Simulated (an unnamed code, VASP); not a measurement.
# Cross-check of CrSeO (2H-CrOSe, 1 layer) between VASP and the unnamed code, part 2 of 2

Wanted: the spread between two codes on one cell, functional and k mesh. Of the first pair: The structure shown is the start of the unnamed-code relaxation below; VASP solves that cell, so the two are compared at the walk's first step.

VASP 6.6.1 and the unnamed code.

So far: The starting structure; the unnamed code: relaxation, PBE.

## Step 3: VASP: single point, PBE, start cell, pair 1

Level of this step: VASP Kohn-Sham DFT of a periodic cell, PBE, VASP PAW PBE potentials, recommended, no spin polarisation; plane waves and PAW (Se, Cr_pv, O) (VASP).

The same cell, functional, mesh and smearing now go to VASP, with its own data sets.

Lines of VASP's logs that name or quote its potential files are left out.

The input, INCAR:

```
SYSTEM = CrSeO
ALGO = Normal
DIPOL = 0.5 0.5 0.508
EDIFF = 1E-6
ENCUT = 520
GGA = PE
IDIPOL = 3
ISIF = 2
ISMEAR = -1
LASPH = .TRUE.
LCHARG = .TRUE.
LDIPOL = .TRUE.
LELF = .TRUE.
LREAL = .FALSE.
LVACPOTAV = .TRUE.
LVHAR = .TRUE.
LWAVE = .FALSE.
NBANDS = 19
NELM = 60
PREC = Accurate
SIGMA = 0.05
```

The input, POSCAR:

```
CrSeO
1.0
    2.9267820000      0.0000000000      0.0000000000
   -1.4633910000      2.5346675633      0.0000000000
    0.0000000000      0.0000000000     17.7374756374
Se Cr O
1 1 1
Direct
    0.3333333333      0.6666666667      0.4228335617
    0.0000000000      0.0000000000      0.5244777631
    0.3333333333      0.6666666667      0.5771664383
```

The input, KPOINTS:

```
k-points
0
G
  12 12 1
  0 0 0
```

Potentials, in the order of the species: Se, Cr_pv and O (PBE family, release 64).

Launch:

```console
mpirun -np 1 vasp_std > vasp.out
```

Numbers of over 12 decimals in the logs are rounded to 6 here.

Output:

```text
[banner, memory and clock lines left out]
POSCAR found type information on POSCAR SeCrO
 POSCAR found :  3 types and       3 ions
 LDA part: xc-table for (Slater+PW92), standard interpolation
 POSCAR, INCAR and KPOINTS ok, starting setup
 FFT: planning ... GRIDC
 FFT: planning ... GRID_SOFT
 FFT: planning ... GRID
 WAVECAR not read
 entering main loop
N       E                     dE             d eps       ncg     rms          rms(c)
DAV:   1     0.177490826076E+03    0.17749E+03   -0.12487E+04   874   0.105E+03
DAV:   2    -0.644079130349E+01   -0.18393E+03   -0.17850E+03   870   0.272E+02
DAV:   3    -0.254559262713E+02   -0.19015E+02   -0.18769E+02   845   0.862E+01
DAV:   4    -0.258573980856E+02   -0.40147E+00   -0.40085E+00   864   0.133E+01
DAV:   5    -0.258658938245E+02   -0.84957E-02   -0.84950E-02  1032   0.178E+00    0.218E+01
DAV:   6    -0.312274992597E+02   -0.53616E+01   -0.12376E+02   921   0.815E+01    0.357E+01
DAV:   7    -0.214288600329E+02    0.97986E+01   -0.10918E+02   834   0.854E+01    0.910E+00
DAV:   8    -0.208069967677E+02    0.62186E+00   -0.89395E+00   788   0.196E+01    0.262E+00
DAV:   9    -0.206988193193E+02    0.10818E+00   -0.17292E+00   973   0.731E+00    0.188E+00
DAV:  10    -0.206685943272E+02    0.30225E-01   -0.39046E-01   877   0.355E+00    0.749E-01
DAV:  11    -0.206637584892E+02    0.48358E-02   -0.40978E-02   825   0.159E+00    0.248E-01
DAV:  12    -0.206633392791E+02    0.41921E-03   -0.37545E-03   840   0.513E-01    0.993E-02
DAV:  13    -0.206632037619E+02    0.13552E-03   -0.41761E-04   900   0.158E-01    0.566E-02
DAV:  14    -0.206631707122E+02    0.33050E-04   -0.31456E-04   845   0.152E-01    0.276E-02
DAV:  15    -0.206632206299E+02   -0.49918E-04   -0.12045E-04   802   0.857E-02    0.311E-02
DAV:  16    -0.206632894376E+02   -0.68808E-04   -0.11779E-04   790   0.777E-02    0.182E-02
DAV:  17    -0.206633647220E+02   -0.75284E-04   -0.67918E-05   878   0.656E-02    0.164E-02
DAV:  18    -0.206633761358E+02   -0.11414E-04   -0.15079E-05   842   0.286E-02    0.501E-03
DAV:  19    -0.206634068996E+02   -0.30764E-04   -0.40249E-06   810   0.102E-02    0.310E-03
DAV:  20    -0.206634316580E+02   -0.24758E-04   -0.14884E-06   660   0.798E-03    0.382E-03
DAV:  21    -0.206634501711E+02   -0.18513E-04   -0.11868E-06   638   0.752E-03    0.731E-04
DAV:  22    -0.206634573028E+02   -0.71317E-05   -0.33839E-07   627   0.266E-03    0.593E-04
DAV:  23    -0.206634624799E+02   -0.51771E-05   -0.30259E-07   640   0.206E-03    0.271E-04
DAV:  24    -0.206634633530E+02   -0.87309E-06   -0.27932E-08   512   0.101E-03
   1 F= -.20663463E+02 E0= -.20654326E+02  d E =-.182746E-01
[... lines that VASP prints between these steps are left out, but for these:]
|                                                                             |
|           W    W    AA    RRRRR   N    N  II  N    N   GGGG   !!!           |
|           W    W   A  A   R    R  NN   N  II  NN   N  G    G  !!!           |
|           W    W  A    A  R    R  N N  N  II  N N  N  G       !!!           |
|           W WW W  AAAAAA  RRRRR   N  N N  II  N  N N  G  GGG   !            |
|           WW  WW  A    A  R   R   N   NN  II  N   NN  G    G                |
|           W    W  A    A  R    R  N    N  II  N    N   GGGG   !!!           |
|                                                                             |
|     Did not find any points to average over, which means that no vacuum     |
|     field-free region was found. Please increase the size of  your cell     |
|     in the dimension of the dipole correction to obtain accurate            |
|     workfunction values.                                                    |
|                                                                             |
```

Parts of OUTCAR (step 3):

```text
 ion  position               nearest neighbor table
   1  0.333  0.667  0.423-   2 2.47   2 2.47   2 2.47
   2  0.000  0.000  0.524-   3 1.93   3 1.93   3 1.93   1 2.47   1 2.47   1 2.47
   3  0.333  0.667  0.577-   2 1.93   2 1.93   2 1.93

----------------------------------------------------------------------------------------

  volume of cell :     131.5840

  direct lattice vectors                    reciprocal lattice vectors
     2.926782000  0.000000000  0.000000000     0.341672185  0.197264528  0.000000000
    -1.463391000  2.534667563  0.000000000     0.000000000  0.394529056  0.000000000
     0.000000000  0.000000000 17.737475637     0.000000000  0.000000000  0.056377808

 Following reciprocal coordinates:
            Coordinates               Weight
  0.000000  0.000000  0.000000      1.000000
  0.083333  0.000000  0.000000      6.000000
  0.166667  0.000000  0.000000      6.000000
  0.250000  0.000000  0.000000      6.000000
  0.333333  0.000000  0.000000      6.000000
  0.416667  0.000000  0.000000      6.000000
  0.500000  0.000000  0.000000      3.000000
  0.083333  0.083333  0.000000      6.000000
  0.166667  0.083333  0.000000     12.000000
  0.250000  0.083333  0.000000     12.000000
  0.333333  0.083333  0.000000     12.000000
  0.416667  0.083333  0.000000     12.000000
  0.166667  0.166667  0.000000      6.000000
  0.250000  0.166667  0.000000     12.000000
  0.333333  0.166667  0.000000     12.000000
  0.416667  0.166667  0.000000      6.000000
  0.250000  0.250000  0.000000      6.000000
  0.333333  0.250000  0.000000     12.000000
  0.333333  0.333333  0.000000      2.000000
   k-points           NKPTS =     19   k-points in BZ     NKDIM =     19   number of bands    NBANDS=     19
   number of dos      NEDOS =    301   number of ions     NIONS =      3
   total plane-waves  NPLWV =  80640
   dimension x,y,z NGX =    24 NGY =   24 NGZ =  140
   dimension x,y,z NGXF=    48 NGYF=   48 NGZF=  280
[...]
8      -6.3127      2.00000
      9      -4.9356      2.00000
     10      -4.2855      2.00000
     11      -3.1071      2.00000
     12      -1.8746      1.99948
     13      -0.9041      0.00003
     14      -0.0217      0.00000
     15       0.2422      0.00000
     16       0.8079      0.00000
     17       2.9408      0.00000
     18       4.6046      0.00000
     19       4.9019      0.00000

 k-point    10 :       0.2500    0.0833    0.0000
  band No.  band energies     occupation
      1     -45.4880      2.00000
      2     -45.4627      2.00000
      3     -45.3652      2.00000
      4     -20.5197      2.00000
      5     -16.1508      2.00000
      6      -7.5741      2.00000
      7      -7.1314      2.00000
      8      -6.3410      2.00000
      9      -5.7331      2.00000
     10      -4.5922      2.00000
     11      -3.3454      2.00000
     12      -2.2177      2.00000
     13      -1.1517      0.00404
     14      -0.4820      0.00000
     15       0.1933      0.00000
     16       0.7813      0.00000
     17       3.8827      0.00000
     18       4.8951      0.00000
     19       5.5409      0.00000

 k-point    11 :       0.3333    0.0833    0.0000
  band No.  band energies     occupation
      1     -45.5096      2.00000
      2     -45.4765      2.00000
      3     -45.3775      2.00000
      4     -20.3876      2.00000
      5     -15.3665      2.00000
      6      -8.0788      2.00000
      7      -7.3894      2.00000
      8      -6.5376      2.00000
      9      -6.1463      2.00000
     10      -4.3944      2.00000
     11      -3.4929      2.00000
     12      -2.2922      2.00000
     13      -1.2086      0.01257
     14      -0.7403      0.00000
     15       0.1277      0.00000
     16       0.7153      0.00000
     17       4.5681      0.00000
     18       4.8976      0.00000
     19       5.3708      0.00000

 k-point    12 :       0.4167    0.0833    0.0000
  band No.  band energies     occupation
      1     -45.5338      2.00000
      2     -45.4725      2.00000
      3     -45.3846      2.00000
      4     -20.3132      2.00000
      5     -14.7537      2.00000
      6      -8.9313      2.00000
      7      -7.5843      2.00000
      8      -6.3988      2.00000
      9      -6.1713      2.00000
     10      -4.3334      2.00000
     11      -3.5275      2.00000
     12      -2.1764      2.00000
     13      -1.3162      0.10318
     14      -0.7523      0.00000
     15       0.1131      0.00000
     16       0.6145      0.00000
     17       3.8339      0.00000
     18       4.9010      0.00000
     19       6.3909      0.00000

------------------------ aborting loop because EDIFF is reached ----------------------------------------

  FORCE on cell =-STRESS in cart. coord.  units (eV):
  Direction    XX          YY          ZZ          XY          YZ          ZX
  --------------------------------------------------------------------------------------
  augment    93.44461    93.44464    92.45710     0.00003     0.00000    -0.00000
  -------------------------------------------------------------------------------------
  Total        0.2556710      0.2556710     -0.6706707      0.0000000      0.0000000      0.0000000
  in kB        3.1130699      3.1130699     -8.1661384      0.0000000      0.0000000      0.0000000
  external PRESSURE =      -0.6466662 kB  Pullay stress =       0.0000000 kB

 VOLUME and BASIS-vectors are now :
 -----------------------------------------------------------------------------
  energy-cutoff  :      520.00
  volume of cell :      131.58
      direct lattice vectors                 reciprocal lattice vectors
     2.926782000  0.000000000  0.000000000     0.341672185  0.197264528  0.000000000
    -1.463391000  2.534667563  0.000000000     0.000000000  0.394529056  0.000000000
     0.000000000  0.000000000 17.737475637     0.000000000  0.000000000  0.056377808

 POSITION                                       TOTAL-FORCE (eV/Angst)
 -----------------------------------------------------------------------------------
     -0.00000      1.68978      7.50000        -0.000000      0.000000      0.464136
      0.00000      0.00000      9.30291         0.000000     -0.000000     -0.669554
     -0.00000      1.68978     10.23748        -0.000000      0.000000      0.205417
 -----------------------------------------------------------------------------------
    total drift:                                0.000000     -0.000000     -0.001437

  FREE ENERGIE OF THE ION-ELECTRON SYSTEM (eV)
  ---------------------------------------------------
  free  energy   TOTEN  =       -20.6634633530 eV

  energy  without entropy=      -20.6451887378  energy(sigma->0) =      -20.65432605

 vacuum level on the upper side and lower side of the slab         4.781         2.545

[... 7 further parts left out ...]
```

This run has no spin polarisation, so a moment on Cr, if there is one, isn't seen.

## Step 4: Comparison

Known differences besides the potentials themselves: the data sets hold 36 valence electrons in the unnamed code (on its default PAW (the set named soft_2) files) and 24 in VASP; the cutoff is 420 eV in the unnamed code and 520 eV in VASP. Total energies have different zeros and are not compared.

Forces (eV/Å; atoms numbered as in POSCAR):

| atom | unnamed code x, y, z | VASP x, y, z |
| --- | --- | --- |
| Se1 | 0.000, 0.000, 0.502 | 0.000, 0.000, 0.464 |
| Cr2 | 0.000, 0.000, -0.668 | 0.000, 0.000, -0.670 |
| O3 | 0.000, 0.000, 0.166 | 0.000, 0.000, 0.205 |

The forces differ by 18 meV/Å r.m.s., which is 6.5 % of the r.m.s. force of 0.280 eV/Å (both taken over all components). Where the cell holds vacuum, a pressure given here is an average over it and none of the material.

## Step 5: unnamed code: relaxation, PBE

This run makes the geometry at which the two programs are then compared.

The structure compared here is the end of the unnamed-code relaxation.

This is the run of step 2 again, met here at its other cell.

## Step 6: VASP: single point, PBE, cell relaxed in part, pair 2

The same cell, functional, mesh and smearing now go to VASP, with its own data sets.

The input, INCAR:

```
SYSTEM = CrSeO
ALGO     = Normal         ! electronic algorithm
DIPOL    = 0.5 0.5 0.508
EDIFF    = 1E-6           ! SCF threshold, eV
ENCUT    = 520            ! plane-wave cutoff, eV
GGA      = PE             ! functional
IDIPOL   = 3            
ISIF     = 2              ! what is computed and relaxed
ISMEAR   = -1             ! smearing method
LASPH    = .True.         ! aspherical terms in the spheres
LCHARG   = .False.        ! write CHGCAR
LDIPOL   = .True.       
LREAL    = .False.        ! projectors in reciprocal space
LWAVE    = .False.        ! write WAVECAR
NBANDS   = 19             ! bands
NELM     = 60             ! most SCF steps
PREC     = Accurate       ! precision mode
SIGMA    = 0.05           ! smearing width, eV
```

The input, POSCAR:

```
CrSeO
1.0
    2.9324925166      0.0000000000      0.0000000000
   -1.4662462583      2.5396130158      0.0000000000
    0.0000000000      0.0000000000     17.7374756374
Se Cr O
1 1 1
Direct
    0.3333333333      0.6666666667      0.4248316332
    0.0000000000      0.0000000000      0.5222972513
    0.3333333333      0.6666666667      0.5773488786
```

The input, KPOINTS:

```
k-points
0
Gamma
  12 12 1
  0 0 0
```

Launch:

```console
mpirun -np 1 vasp_std > vasp.out
```

Output:

```text
[... set-up lines as in an earlier step ...]
 entering main loop
N       E                     dE             d eps       ncg     rms          rms(c)
DAV:   1     0.179864332529E+03    0.17986E+03   -0.12710E+04   874   0.106E+03
DAV:   2    -0.741328782616E+01   -0.18728E+03   -0.18136E+03   872   0.271E+02
DAV:   3    -0.255420851860E+02   -0.18129E+02   -0.17928E+02   817   0.863E+01
DAV:   4    -0.259403973743E+02   -0.39831E+00   -0.39674E+00   894   0.132E+01
[...]
DAV:  24    -0.206872317972E+02   -0.10080E-05   -0.21100E-08   509   0.993E-04    0.476E-04
DAV:  25    -0.206872333471E+02   -0.15499E-05   -0.98245E-08   565   0.135E-03    0.209E-04
DAV:  26    -0.206872335093E+02   -0.16218E-06   -0.62816E-09   502   0.494E-04
   1 F= -.20687234E+02 E0= -.20680614E+02  d E =-.132398E-01
```

From OUTCAR (step 6):

```text
 POSITION                                       TOTAL-FORCE (eV/Angst)
 -----------------------------------------------------------------------------------
     -0.00000      1.69308      7.53544         0.000000     -0.000000     -0.034186
      0.00000      0.00000      9.26423         0.000000      0.000000     -0.004418
     -0.00000      1.69308     10.24071        -0.000000     -0.000000      0.038604
 -----------------------------------------------------------------------------------
    total drift:                                0.000000      0.000000      0.001679

  FREE ENERGIE OF THE ION-ELECTRON SYSTEM (eV)
  ---------------------------------------------------
  free  energy   TOTEN  =       -20.6872335093 eV

  energy  without entropy=      -20.6739937400  energy(sigma->0) =      -20.68061362
```

## Step 7: Differences

What differs besides the data sets and the points named for the pairs above, as far as they apply: the data sets hold 36 valence electrons in the unnamed code (on its default PAW (the set named soft_2) files) and 24 in VASP; the unnamed code's pressure holds a Pulay correction, VASP's none. Total energies have different zeros and are not compared.

Both answers:

| quantity | unnamed code | VASP | difference |
| --- | --- | --- | --- |
| pressure (GPa) | -0.01 | 0.11 | -0.12 |

The largest component of a force difference here is 41 meV/Å. Where the cell holds vacuum, a pressure given here is an average over it and none of the material.

## Step 8: What came out

| Property | Result |
| --- | --- |
| r.m.s. force difference (single point, PBE, start cell, pair 1) | 6.5 % of the r.m.s. force |
| r.m.s. force difference (single point, PBE, cell relaxed in part, pair 2) | 19 meV/Å |

What this shows: The r.m.s. force difference is 6.5 % of the r.m.s. force (single point, PBE, start cell, pair 1), beyond the 3 % picked in this series as the mark of a large difference. The data sets hold unlike numbers of valence electrons (36 in the unnamed code and 24 in VASP), so part of the differences may come from the potentials. What causes the difference of the single point, PBE, start cell, pair 1 pair stays open here. What causes the difference of the single point, PBE, cell relaxed in part, pair 2 pair stays open here. Such differences can come from data sets, numerical settings and the points named under the comparisons, not from the functional's error against experiment.

[Lines on the potential files, build, host, timing and source positions are cut from VASP's logs without a mark.]

[Logs are printed without paths, hosts, clocks, repeated set-up lines and the standing remarks that a program may print on its own settings, such as how far it seeks lower states.]

[Hosts, paths, dates, database ids (printed as entryN), source tags and the programs' standing remarks are cut or masked in the printed files.]

[VASP runs that did not converge can be left out without a line of their own.]
